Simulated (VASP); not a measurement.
VASP input:

### KPOINTS
```
Automatic mesh
0
Gamma
6 6 6
0 0 0
```

POSCAR:
```
SnTe
1
    0.0000000000     3.1600000000     3.1600000000
    3.1600000000     0.0000000000     3.1600000000
    3.1600000000     3.1600000000     0.0000000000
Sn Te
1 1
Direct
  0.0000000000   0.0000000000   0.0000000000
  0.5000000000   0.5000000000   0.5000000000
```

INCAR:
```
SYSTEM = SnTe
PREC = Accurate
ENCUT = 400
EDIFF = 1E-6
NELM = 100
ALGO = Normal
LREAL = .FALSE.
LASPH = .TRUE.
ISMEAR = 0
SIGMA = 0.05
LMAXMIX = 4
LWAVE = .FALSE.
LCHARG = .FALSE.
ISIF = 2
METAGGA = R2SCAN
LEPSILON = .TRUE.
```

POTCAR, in this order: Sn_d Te (PBE.64 set). Program: vasp_std.

**Question.** What happens when VASP runs on this input?

**Answer.** There is a fault: LEPSILON was set with a meta-GGA. VASP stops with an error: You have switched on METAGGA and linear-response routines. This combination is currently not supported. If you have selected LEPSILON=.TRUE., you can try using LCALCEPS=.TRUE. instead. In all other cases, VASP will stop. SOOO sorry... ----> I REFUSE TO CONTINUE WITH THIS SICK JOB ... BYE!!! <----

### standard output
```
 POSCAR found type information on POSCAR SnTe
 POSCAR found :  2 types and       2 ions
 Reading from existing POTCAR
 Reading from existing POTCAR

 -----------------------------------------------------------------------------
|                                                                             |
|               ----> ADVICE to this user running VASP <----                  |
|                                                                             |
|     You enforced a specific xc type in the INCAR file but a different       |
|     type was found in the POTCAR file.                                      |
|     I HOPE YOU KNOW WHAT YOU ARE DOING!                                     |
|                                                                             |
 -----------------------------------------------------------------------------

 LDA part: xc-table for (None), standard interpolation
 POSCAR, INCAR and KPOINTS ok, starting setup
 WAVECAR not read
 entering main loop
       N       E                     dE             d eps       ncg     rms          rms(c)
DAV:   1     0.671692450581E+02    0.67169E+02   -0.87172E+03   454   0.141E+03
DAV:   2    -0.446896181250E+02   -0.11186E+03   -0.11064E+03   478   0.328E+02
DAV:   3    -0.535563965350E+02   -0.88668E+01   -0.88057E+01   598   0.937E+01
DAV:   4    -0.537638109053E+02   -0.20741E+00   -0.20738E+00   492   0.157E+01
DAV:   5    -0.537728628755E+02   -0.90520E-02   -0.90519E-02   670   0.299E+00    0.490E+00
DAV:   6    -0.506714245502E+02    0.31014E+01   -0.73893E-01   532   0.140E+01    0.337E+00
DAV:   7    -0.506713219269E+02    0.10262E-03   -0.99179E-02   490   0.257E+00    0.104E+00
DAV:   8    -0.506743466411E+02   -0.30247E-02   -0.68965E-03   478   0.741E-01    0.476E-01
DAV:   9    -0.506744688999E+02   -0.12226E-03   -0.16241E-03   466   0.223E-01    0.189E-01
DAV:  10    -0.506745676749E+02   -0.98775E-04   -0.16236E-04   526   0.123E-01    0.544E-02
DAV:  11    -0.506745894767E+02   -0.21802E-04   -0.41374E-05   490   0.557E-02    0.216E-02
DAV:  12    -0.506745896306E+02   -0.15393E-06   -0.38781E-06   550   0.330E-02
   1 F= -.50674590E+02 E0= -.50674213E+02  d E =-.753050E-03

 -----------------------------------------------------------------------------
|                                                                             |
|     EEEEEEE  RRRRRR   RRRRRR   OOOOOOO  RRRRRR      ###     ###     ###     |
|     E        R     R  R     R  O     O  R     R     ###     ###     ###     |
|     E        R     R  R     R  O     O  R     R     ###     ###     ###     |
|     EEEEE    RRRRRR   RRRRRR   O     O  RRRRRR       #       #       #      |
|     E        R   R    R   R    O     O  R   R                               |
|     E        R    R   R    R   O     O  R    R      ###     ###     ###     |
|     EEEEEEE  R     R  R     R  OOOOOOO  R     R     ###     ###     ###     |
|                                                                             |
|     You have switched on METAGGA and linear-response routines. This         |
|     combination is currently not supported. If you have selected            |
|     LEPSILON=.TRUE., you can try using LCALCEPS=.TRUE. instead. In all      |
|     other cases, VASP will stop. SOOO sorry...                              |
|                                                                             |
|       ---->  I REFUSE TO CONTINUE WITH THIS SICK JOB ... BYE!!! <----       |
|                                                                             |
 -----------------------------------------------------------------------------
```

To mend it, use a GGA with LEPSILON, or finite fields (LCALCEPS) with the meta-GGA. The plain static run on this cell (PBE GGA, plane waves, VASP's PBE PAW potentials (set 64)) converges, and its OSZICAR ends with
```
   1 F= -.75492994E+01 E0= -.75489832E+01  d E =-.632414E-03
```

The compound is SnTe in the rock salt structure, which distorts at low temperature. The cell was not relaxed at this level.
